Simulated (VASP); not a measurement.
Data:

```xyz
6
Lattice="-2.5457 2.5457 2.1151 2.5457 -2.5457 2.1151 2.5457 2.5457 -2.1151" Properties=species:S:1:pos:R:3 pbc="T T T"
Fe     0.8531     3.3988     0.0000
Fe     1.6926    -0.8531     2.1151
Fe     1.6926     0.8531     0.0000
Fe     0.8531     1.6926     2.1151
B      0.0000     0.0000     1.0576
B      0.0000     0.0000     3.1727
```

All values below come from LDA (Ceperley-Alder, Perdew-Zunger), VASP's LDA PAW potentials (set 64) (plane waves; VASP). Settings: 400 eV cut-off, 5×5×5 Γ-centred mesh, Fermi-Dirac smearing of 0.10 eV, potentials Fe B.

At this cut-off the stress carries a Pulay error, which pulls relaxed volumes low. Energy and stress use the plane-wave basis of the starting cell. The run has a spin-polarised start.

### Question
The ions, cell shape and volume are relaxed. Predict the relaxed structure.

### Answer

```xyz
6
Lattice="-2.4674 2.4674 2.0192 2.4674 -2.4674 2.0192 2.4674 2.4674 -2.0192" Properties=species:S:1:pos:R:3 pbc="T T T"
Fe     0.7962     3.2635     0.0000
Fe     1.6712    -0.7962     2.0192
Fe     1.6712     0.7962     0.0000
Fe     0.7962     1.6712     2.0192
B      0.0000     0.0000     1.0096
B      0.0000     0.0000     3.0288
```
Space group I4/mcm (140), at a tolerance of 0.03 Å. The cell ends with 4.15 μB, on the sites 1.05 1.05 1.05 1.05 -0.05 -0.05 μB.

### Question
How do energy and volume change from the first to the last step?

### Answer
The energy (σ→0) changes by -79.4 meV/atom and the volume by -10.3 %, in 10 ionic steps.

```json
[
 {"step": "1", "E(σ→0) (eV)": "-53.9583", "max force (eV/Å)": "0.128", "pressure (GPa)": "-23.96", "volume (Å³)": "54.83"},
 {"step": "2", "E(σ→0) (eV)": "-53.8234", "max force (eV/Å)": "0.900", "pressure (GPa)": "40.92", "volume (Å³)": "44.68"},
 {"step": "3", "E(σ→0) (eV)": "-54.3977", "max force (eV/Å)": "0.457", "pressure (GPa)": "-0.36", "volume (Å³)": "49.63"},
 {"step": "4", "E(σ→0) (eV)": "-54.3975", "max force (eV/Å)": "0.465", "pressure (GPa)": "0.27", "volume (Å³)": "49.53"},
 {"step": "5", "E(σ→0) (eV)": "-54.4216", "max force (eV/Å)": "0.182", "pressure (GPa)": "0.22", "volume (Å³)": "49.36"},
 {"step": "6", "E(σ→0) (eV)": "-54.4261", "max force (eV/Å)": "0.039", "pressure (GPa)": "0.31", "volume (Å³)": "49.22"},
 {"step": "7", "E(σ→0) (eV)": "-54.4335", "max force (eV/Å)": "0.035", "pressure (GPa)": "-0.62", "volume (Å³)": "49.29"},
 {"step": "8", "E(σ→0) (eV)": "-54.4340", "max force (eV/Å)": "0.034", "pressure (GPa)": "-0.80", "volume (Å³)": "49.30"},
 {"step": "9", "E(σ→0) (eV)": "-54.4339", "max force (eV/Å)": "0.026", "pressure (GPa)": "1.18", "volume (Å³)": "48.99"},
 {"step": "10", "E(σ→0) (eV)": "-54.4345", "max force (eV/Å)": "0.010", "pressure (GPa)": "0.07", "volume (Å³)": "49.17"}
]
```

The structure comes from a computed database's Fe2B entry; how it stands against other phases isn't given here. This run relaxes it. Symmetry was kept, so distortions that lower it aren't found. The k-mesh is coarse (spacing up to 0.40 per Å, 2π included), so the numbers may not be converged in it. The run is one of a series of settings (EDIFFG = -0.01, IBRION = 2, ISIF = 3, NSW = 50 against the base run), some of them coarse on purpose.
